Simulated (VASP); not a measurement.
# SbAs (zincblende type) (F-43m) in VASP: further runs

Runs on SbAs (zincblende type). Level: PBEsol. Tasks: single point, relaxation of cell and atoms.

All numbers are computed with VASP 6.6.1; they aren't measurements. Logs are shortened: lines on timing, memory, paths and dates and some standing lists are left out, and cuts for length are marked.

### Step 1. The cell of the first run

The structure is cubic, space group F-43m (No. 216). Conventional cell: a = 5.857 Å, b = 5.857 Å, c = 5.857 Å, α = 90.00°, β = 90.00°, γ = 90.00°. Within 3.3 Å of Sb (site symmetry -43m) lie 4 As at 2.54 Å. As (site symmetry -43m) has 4 Sb at 2.54 Å within 3.3 Å.

### Step 2. Single point, PBEsol

Input file INCAR:

```
  PREC = Accurate
  ENCUT = 520
  EDIFF = 1E-6
  ISMEAR = -1
  SIGMA = 0.05
  LREAL = F
  LASPH = T
  NELM = 100
  ALGO = Normal
  ISIF = 2
  LWAVE = F
  LCHARG = T
  GGA = PS
  LELF = T
  LVHAR = T
  NBANDS = 12
```

Input file KPOINTS:

```
regular mesh
0
Gamma
  11 11 11
```

Input file POSCAR:

```
SbAs
1.0
    0.0000000000      2.9283436974      2.9283436974
    2.9283436974      0.0000000000      2.9283436974
    2.9283436974      2.9283436974      0.0000000000
Sb As
1 1
Direct
    0.0000000000      0.0000000000      0.0000000000
    0.2500000000      0.2500000000      0.2500000000
```

Potentials or basis: VASP PAW PBE potentials, release 64 (Sb, As).

On the command line:

```sh
cat potpaw_PBE.64/Sb/POTCAR potpaw_PBE.64/As/POTCAR > POTCAR
mpirun -np 1 vasp_std > vasp.out
```

OUTCAR:

```text
PREC = Accurate
   ENCUT = 520
   EDIFF = 1E-6
   ISMEAR = -1
   LREAL = F
   LASPH = T
   NELM = 100
   ISIF = 2
   GGA = PS

 ion  position               nearest neighbor table
   1  0.000  0.000  0.000-   2 2.54   2 2.54   2 2.54   2 2.54
   2  0.250  0.250  0.250-   1 2.54   1 2.54   1 2.54   1 2.54

  LATTYP: Found a face centered cubic cell.
 ALAT       =     5.8566873948

  Lattice vectors:

 A1 = (   0.0000000000,   2.9283436974,   2.9283436974)
 A2 = (   2.9283436974,   0.0000000000,   2.9283436974)
 A3 = (   2.9283436974,   2.9283436974,   0.0000000000)

Analysis of symmetry for initial positions (statically):
=====================================================================
 Subroutine PRICEL returns:
 Original cell was already a primitive cell.

 Routine SETGRP: Setting up the symmetry group for a
 face centered cubic supercell.

 Subroutine GETGRP returns: Found 24 space group operations
 (whereof 24 operations were pure point group operations)
 out of a pool of 48 trial point group operations.

The static configuration has the point symmetry T_d .

Analysis of symmetry for dynamics (positions and initial velocities):
=====================================================================
 Subroutine PRICEL returns:
 Original cell was already a primitive cell.

 Routine SETGRP: Setting up the symmetry group for a
 face centered cubic supercell.

 Subroutine GETGRP returns: Found 24 space group operations
 (whereof 24 operations were pure point group operations)
 out of a pool of 48 trial point group operations.

The dynamic configuration has the point symmetry T_d .

 Subroutine INISYM returns: Found 24 space group operations
 (whereof 24 operations are pure point group operations),
 and found     1 'primitive' translations

----------------------------------------------------------------------------------------

                                     Primitive cell

  volume of cell :      50.2222

  direct lattice vectors                    reciprocal lattice vectors
     0.000000000  2.928343697  2.928343697    -0.170744985  0.170744985  0.170744985
     2.928343697  0.000000000  2.928343697     0.170744985 -0.170744985  0.170744985
     2.928343697  2.928343697  0.000000000     0.170744985  0.170744985 -0.170744985

  length of vectors
     4.141303372  4.141303372  4.141303372     0.295738989  0.295738989  0.295738989

  position of ions in fractional coordinates (direct lattice)
     0.000000000  0.000000000  0.000000000
     0.250000000  0.250000000  0.250000000

  ion indices of the primitive-cell ions
   primitive index   ion index
                 1           1
                 2           2

----------------------------------------------------------------------------------------

 KPOINTS: regular mesh

Automatic generation of k-mesh.
 Grid dimensions read from file:
 generate k-points for:   11   11   11

 Generating k-lattice:

  Cartesian coordinates                     Fractional coordinates (reciprocal lattice)
    -0.015522271  0.015522271  0.015522271     0.090909091  0.000000000  0.000000000
     0.015522271 -0.015522271  0.015522271     0.000000000  0.090909091  0.000000000
     0.015522271  0.015522271 -0.015522271     0.000000000  0.000000000  0.090909091

  Length of vectors
     0.026885363  0.026885363  0.026885363

  Shift w.r.t. Gamma in fractional coordinates (k-lattice)
     0.000000000  0.000000000  0.000000000

 Subroutine IBZKPT returns following result:
 ===========================================

 Found     56 irreducible k-points:

 Following reciprocal coordinates:
            Coordinates               Weight
  0.000000  0.000000  0.000000      1.000000
  0.090909  0.000000  0.000000      8.000000
  0.181818  0.000000  0.000000      8.000000
  0.272727  0.000000  0.000000      8.000000
  0.363636  0.000000  0.000000      8.000000
  0.454545  0.000000  0.000000      8.000000
[... 16 lines left out ...]
 -0.272727  0.181818  0.000000     24.000000
 -0.181818  0.181818  0.000000     12.000000
 [... further k-points ...]
   k-points           NKPTS =     56   k-points in BZ     NKDIM =     56   number of bands    NBANDS=     12
   number of dos      NEDOS =    301   number of ions     NIONS =      2
   total plane-waves  NPLWV =  32768
   dimension x,y,z NGX =    32 NGY =   32 NGZ =   32
   dimension x,y,z NGXF=    64 NGYF=   64 NGZF=   64
   ions per type =               1   1
   NGX,Y,Z   is equivalent  to a cutoff of  12.85, 12.85, 12.85 a.u.
   NGXF,Y,Z  is equivalent  to a cutoff of  25.69, 25.69, 25.69 a.u.
 SYSTEM =  unknown system
   PREC   = accura    normal or accurate (medium, high low for compatibility)
   ISTART =      0    job   : 0-new  1-cont  2-samecut
   ICHARG =      2    charge: 1-file 2-atom 10-const
   ISPIN  =      1    spin polarized calculation?
   LNONCOLLINEAR =      F non collinear calculations
   LSORBIT =      F    spin-orbit coupling
   LASPH  =      T    aspherical Exc in radial PAW
   ENCUT  =  520.0 eV  38.22 Ry    6.18 a.u.   7.70  7.70  7.70*2*pi/ulx,y,z
   NELM   =    100;   NELMIN=  2; NELMDL= -5     # of ELM steps
   EDIFF  = 0.1E-05   stopping-criterion for ELM
   LREAL  =      F    real-space projection
   EDIFFG = 0.1E-04   stopping-criterion for IOM
   NSW    =      0    number of steps for IOM
   IBRION =     -1    ionic relax: 0-MD 1-quasi-New 2-CG
   NFREE  =      0    steps in history (QN), initial steepest desc. (CG)
   ISIF   =      2    stress and relaxation
   ISYM   =      2    0-nonsym 1-usesym 2-fastsym
   POTIM  = 0.5000    time-step for ionic-motion
   TEBEG  =    0.0;   TEEND  =   0.0 temperature during run
   PSTRESS=    0.0 pullay stress
   NELECT =      10.0000    total number of electrons
   NUPDOWN=      -1.0000    fix difference up-down
   EMIN   =  10.00;   EMAX   =-10.00  energy-range for DOS
   EFERMI =   0.00;   METHOD = LEGACY
   ISMEAR =    -1;   SIGMA  =   0.05  broadening in eV -4-tet -1-fermi 0-gaus
   EFERMI_NEDOS =   21; number of points for ismear=-14 and -15
   IALGO  =     38    algorithm
   IMIX   =      4    mixing-type and parameters
     AMIX     =   0.40;   BMIX     =  1.00
     AMIX_MAG =   1.60;   BMIX_MAG =  1.00
  volume/ion in A,a.u.               =      25.11       169.46
  Fermi-wavevector in a.u.,A,eV,Ry     =   0.955967  1.806515 12.433989  0.913872
  Thomas-Fermi vector in A             =   2.084852
   LORBIT       =      0    0 simple, 1 ext, 2 COOP (PROOUT), +10 PAW based schemes
   GGA     = PS    functional components
   LHFCALC =     F    Hartree Fock is set to
   AEXX    =    0.0000 exact exchange contribution
   IVDW    =     0    specifies the selected vdW correction
   LEPSILON=     F    determine dielectric tensor
   LRPA    =     F    only Hartree local field effects (RPA)
 non-spin polarized calculation
  energy-cutoff  :      520.00
  volume of cell :       50.22
 maximum number of plane-waves:      1375
   NGX = 15   NGY = 15   NGZ = 15

 number of electron      10.0000000 magnetization

 number of electron       9.9999999 magnetization

 Free energy of the ion-electron system (eV)
  ---------------------------------------------------
  ext. energy  EPLUGINS =         0.00000000
  ---------------------------------------------------
  free energy    TOTEN  =        -8.06911699 eV

  energy without entropy =       -8.06171569  energy(sigma->0) =       -8.06541634

 E-fermi :   6.9030     XC(G=0):  -9.8125

 val. band max:        6.8893083144   @ k =   0.4545   0.3636   0.0909
 cond. band min:       6.9328700927   @ k =   0.2727   0.2727   0.0000
 fundamental gap:      0.0435617783
 Fermi energy:         6.9029670416

 k-point     1 :       0.0000    0.0000    0.0000
  band No.  band energies     occupation
      1      -8.1731      2.00000
      2       3.0579      2.00000
      3       4.3028      2.00000
      4       4.3028      2.00000
      5       4.3028      2.00000
      6       7.3176      0.00050
      7       7.3176      0.00050
      8       7.3176      0.00050
      9      11.4226      0.00000
     10      14.1668      0.00000
     11      14.1668      0.00000
     12      15.4352      0.00000

 k-point     2 :       0.0909    0.0000    0.0000
  band No.  band energies     occupation
      1      -8.0835      2.00000
      2       2.0853      2.00000
      3       4.1523      2.00000
      4       4.1523      2.00000
      5       4.8153      2.00000
      6       7.5272      0.00001
      7       7.5272      0.00001
      8       7.5821      0.00000
      9      11.8926      0.00000
     10      13.6543      0.00000
     11      13.6543      0.00000
     12      15.0592      0.00000

 k-point     3 :       0.1818    0.0000    0.0000
  band No.  band energies     occupation
      1      -7.8203      2.00000
      2       0.6057      2.00000
      3       3.8240      2.00000
      4       3.8240      2.00000
      5       4.9658      2.00000
      6       7.9792      0.00000
      7       7.9792      0.00000
      8       8.5349      0.00000
      9      12.7935      0.00000
     10      13.1795      0.00000
     11      13.1795      0.00000
     12      14.7790      0.00000
[... 286 lines left out ...]
 k-point    23 :      -0.2727    0.1818    0.0000
  band No.  band energies     occupation
      1      -6.7828      2.00000
      2      -1.9346      2.00000
      3       1.4962      2.00000
      4       3.2182      2.00000
      5       6.1650      2.00000
      6       8.8527      0.00000
      7       8.9257      0.00000
      8      10.0208      0.00000
      9      12.5896      0.00000
     10      14.1094      0.00000
     11      15.5374      0.00000
     12      16.4786      0.00000

 k-point    24 :      -0.1818    0.1818    0.0000
  band No.  band energies     occupation
      1      -7.2595      2.00000
      2      -0.9419      2.00000
      3       2.0033      2.00000
      4       3.5929      2.00000
      5       6.0709      2.00000
      6       8.3909      0.00000
      7       8.4439      0.00000
      8       9.5600      0.00000
      9      12.3137      0.00000
     10      13.9755      0.00000
     11      14.4347      0.00000
     12      16.4401      0.00000

 [... further k-points ...]

------------------------ aborting loop because EDIFF is reached ----------------------------------------

  FORCE on cell =-STRESS in cart. coord.  units (eV):
  Direction    XX          YY          ZZ          XY          YZ          ZX
  --------------------------------------------------------------------------------------
  -------------------------------------------------------------------------------------
  Total        6.7997677      6.7997677      6.7997677      0.0000000     -0.0000000      0.0000000
  in kB      216.9244579    216.9244579    216.9244579      0.0000000     -0.0000000      0.0000000
  external PRESSURE =     216.9244579 kB  Pullay stress =       0.0000000 kB

 VOLUME and BASIS-vectors are now :
 -----------------------------------------------------------------------------
  energy-cutoff  :      520.00
  volume of cell :       50.22
      direct lattice vectors                 reciprocal lattice vectors
     0.000000000  2.928343697  2.928343697    -0.170744985  0.170744985  0.170744985
     2.928343697  0.000000000  2.928343697     0.170744985 -0.170744985  0.170744985
     2.928343697  2.928343697  0.000000000     0.170744985  0.170744985 -0.170744985

 POSITION                                       TOTAL-FORCE (eV/Angst)
 -----------------------------------------------------------------------------------
      0.00000      0.00000      0.00000        -0.000000     -0.000000     -0.000000
      1.46417      1.46417      1.46417         0.000000      0.000000      0.000000
 -----------------------------------------------------------------------------------
    total drift:                                0.000000      0.000000      0.000000

  FREE ENERGIE OF THE ION-ELECTRON SYSTEM (eV)
  ---------------------------------------------------
  free  energy   TOTEN  =        -8.0691169900 eV

  energy  without entropy=       -8.0617156907  energy(sigma->0) =       -8.06541634
```

Wall time 18 s (1 thread of Intel Xeon Platinum 8259CL at 2.50GHz (Skylake/Cascade Lake), shared host); peak memory 0.19 GiB.

What came out:

```
Free energy            : -8.0691 eV
Pressure               : 21.7 GPa
Band gap on the k mesh : zero (bands 5 and 6 overlap by 1.70 eV)
```

Caveat: the cell stands under pressure; the PAW data sets were made with another functional, which shifts forces and pressure a little; spin-orbit coupling is left out, which moves the levels of the heavy elements.

### Step 3. Relaxation of cell and atoms, PBEsol, target pressure 21 GPa, at which the enthalpy is minimised

This run uses another cell than the first one, of 22.61 Å³/atom.

Input file INCAR:

```
SYSTEM = SbAs
PREC = Accurate
ENCUT = 600
EDIFF = 1E-6
ISMEAR = -1
SIGMA = 0.05
LREAL = .FALSE.
LASPH = .TRUE.
NELM = 100
ALGO = Normal
ISIF = 3
LWAVE = .FALSE.
LCHARG = .FALSE.
GGA = PS
IBRION = 2
NSW = 60
EDIFFG = -0.005
PSTRESS = 210.0
```

Input file KPOINTS:

```
Automatic mesh
0
G
  11 11 11
  0 0 0
```

Input file POSCAR:

```
SbAs
1.0
    0.0000000000      2.8277869949      2.8277869949
    2.8277869949      0.0000000000      2.8277869949
    2.8277869949      2.8277869949      0.0000000000
Sb As
1 1
Direct
    0.0000000000      0.0000000000      0.0000000000
    0.2500000000      0.2500000000      0.2500000000
```

Potentials or basis: VASP PAW PBE potentials, release 64 (Sb, As).

On the command line:

```sh
cat potpaw_PBE.64/Sb/POTCAR potpaw_PBE.64/As/POTCAR > POTCAR
mpirun -np 1 vasp_std > vasp.out
```

Wall time 1.7 min (1 thread of Intel Xeon Platinum 8259CL at 2.50GHz (Skylake/Cascade Lake), shared host); peak memory 0.21 GiB.

Results (log left out):

```yaml
Free_energy: -8.1081 eV
Relaxed_volume: 25.26 Å³/atom
Relaxed_cell: a = 4.149 Å, b = 4.149 Å, c = 4.149 Å, α = 60.00°, β = 60.00°, γ = 60.00°
Space_group_after_relaxing_to_0.1_Å: F-43m (No. 216)
Energy_change_on_relaxing_the_run_minimises_the_enthalpy: -465.0 meV/atom
Ionic_steps: 18
Pressure_after_relaxing: 21.0 GPa
Band_gap_on_the_k_mesh: zero (bands 5 and 6 overlap by 1.68 eV)
```

Step by step:
| step | energy change (eV) | largest force (eV/Å) | pressure (GPa) | volume (Å³) |
| --- | --- | --- | --- | --- |
| 1 | 0.0000 | 0.0000 | 36.52 | 45.22 |
| 2 | -1.6920 | 0.0000 | 4.41 | 61.13 |
| 3 | -0.9677 | 0.0000 | 20.32 | 50.81 |
| 4 | -0.9327 | 0.0000 | 20.95 | 50.54 |
| 5 | -0.9183 | 0.0000 | 21.20 | 50.43 |
| 6 | -0.9187 | 0.0000 | 21.21 | 50.43 |
| 7 | -0.9198 | 0.0000 | 21.19 | 50.44 |
| 8 | -0.9198 | 0.0000 | 21.18 | 50.44 |
| 9 | -0.9199 | 0.0000 | 21.18 | 50.44 |
| 10 | -0.9199 | 0.0000 | 21.18 | 50.44 |
| 11 | -0.9200 | 0.0000 | 21.18 | 50.44 |
| 12 | -0.9203 | 0.0000 | 21.17 | 50.44 |
| 13 | -0.9207 | 0.0000 | 21.17 | 50.44 |
| 14 | -0.9216 | 0.0000 | 21.16 | 50.45 |
| 15 | -0.9234 | 0.0000 | 21.12 | 50.47 |
| 16 | -0.9270 | 0.0000 | 21.05 | 50.49 |
| 17 | -0.9342 | 0.0000 | 20.92 | 50.55 |
| 18 | -0.9300 | 0.0000 | 21.00 | 50.52 |

Final structure:
```
Sb As
1.0
     0.00000    2.93403    2.93403
     2.93403    0.00000    2.93403
     2.93403    2.93403    0.00000
Sb As
1 1
Direct
  0.00000 0.00000 0.00000
  0.25000 0.25000 0.25000
```

Levels at points of the mesh, in eV from the Fermi level:
```
           k point  band 3  band 4  band 5  band 6  band 7  band 8
(0.00, 0.00, 0.00)   -2.58   -2.58   -2.58    0.42    0.42    0.42
```

Caveat: the cell is relaxed towards a set pressure, so the run minimises the enthalpy, not the energy; the PAW data sets were made with another functional, which shifts forces and pressure a little; spin-orbit coupling is left out, which moves the levels of the heavy elements.

### Step 4. Relaxation of cell and atoms, PBEsol, target pressure 21 GPa, at which the enthalpy is minimised

Input file INCAR:

```
  PREC = Accurate
  ENCUT = 600
  EDIFF = 1E-7
  ISMEAR = -1
  SIGMA = 0.05
  LREAL = False
  LASPH = True
  NELM = 60
  ALGO = Normal
  ISIF = 3
  LWAVE = False
  LCHARG = False
  GGA = PS
  IBRION = 2
  NSW = 32
  EDIFFG = -0.005
  PSTRESS = 210.0
```

Input file KPOINTS:

```
Automatic mesh
0
Gamma
  11 11 11
```

Input file POSCAR:

```
SbAs
1.0
    0.0000000000      2.9283436974      2.9283436974
    2.9283436974      0.0000000000      2.9283436974
    2.9283436974      2.9283436974      0.0000000000
Sb As
1 1
Direct
    0.0000000000      0.0000000000      0.0000000000
    0.2500000000      0.2500000000      0.2500000000
```

On the command line:

```sh
cat potpaw_PBE.64/Sb/POTCAR potpaw_PBE.64/As/POTCAR > POTCAR
mpirun -np 1 vasp_std > vasp.out
```

Wall time 52 s (1 thread of Intel Xeon Platinum 8259CL at 2.50GHz (Skylake/Cascade Lake), shared host); peak memory 0.23 GiB.

Results (log left out):

```
Free energy                                                : -8.1079 eV
Relaxed volume                                             : 25.26 Å³/atom
Relaxed cell                                               : a = 4.149 Å, b = 4.149 Å, c = 4.149 Å, α = 60.00°, β = 60.00°, γ = 60.00°
Space group after relaxing (to 0.1 Å)                      : F-43m (No. 216)
Energy change on relaxing (the run minimises the enthalpy) : -19.3 meV/atom
Ionic steps                                                : 3
Pressure after relaxing                                    : 21.0 GPa
Band gap on the k mesh                                     : zero (bands 5 and 6 overlap by 1.68 eV)
```

Step by step:
| step | energy change (eV) | largest force (eV/Å) | pressure (GPa) | volume (Å³) |
| --- | --- | --- | --- | --- |
| 1 | 0.0000 | 0.0000 | 21.69 | 50.22 |
| 2 | -0.1024 | 0.0000 | 19.86 | 51.01 |
| 3 | -0.0387 | 0.0000 | 21.00 | 50.51 |

Final structure:
```
Sb As
1.0
     0.00000    2.93398    2.93398
     2.93398    0.00000    2.93398
     2.93398    2.93398    0.00000
Sb As
1 1
Direct
  0.00000 0.00000 0.00000
  0.25000 0.25000 0.25000
```

Levels at points of the mesh, in eV from the Fermi level:
| k point | band 3 | band 4 | band 5 | band 6 | band 7 | band 8 |
| --- | --- | --- | --- | --- | --- | --- |
| (0.00, 0.00, 0.00) | -2.58 | -2.58 | -2.58 | 0.42 | 0.42 | 0.42 |

Caveat: the cell is relaxed towards a set pressure, so the run minimises the enthalpy, not the energy; the PAW data sets were made with another functional, which shifts forces and pressure a little; spin-orbit coupling is left out, which moves the levels of the heavy elements.

### Step 5. Overview

```tsv
task	cell	cutoff (eV)	gap on the mesh (eV)	pressure (GPa)
single point	a = 4.141 Å, angles 60.0°, 2 atoms	520	none	21.7
relaxation of cell and atoms	relaxed to 21 GPa from a = 3.999 Å, angles 60.0°, 2 atoms	600	none	21.0
relaxation of cell and atoms	relaxed to 21 GPa from a = 4.141 Å, angles 60.0°, 2 atoms	600	none	21.0
```

Alike in all rows: level PBEsol; potentials or basis VASP PAW PBE potentials, release 64 (Sb, As); no spin polarisation; k mesh 11 × 11 × 11; smearing fermi-dirac 0.05 eV.

Caveats: the PAW data sets were made with another functional, which shifts forces and pressure a little; spin-orbit coupling is left out, which moves the levels of the heavy elements; the cell is relaxed towards a set pressure, so the run minimises the enthalpy, not the energy (at least some runs); the cell stands under pressure (at least some runs).

Total energies depend on the potentials used, so only differences within one code and one set of settings carry meaning.
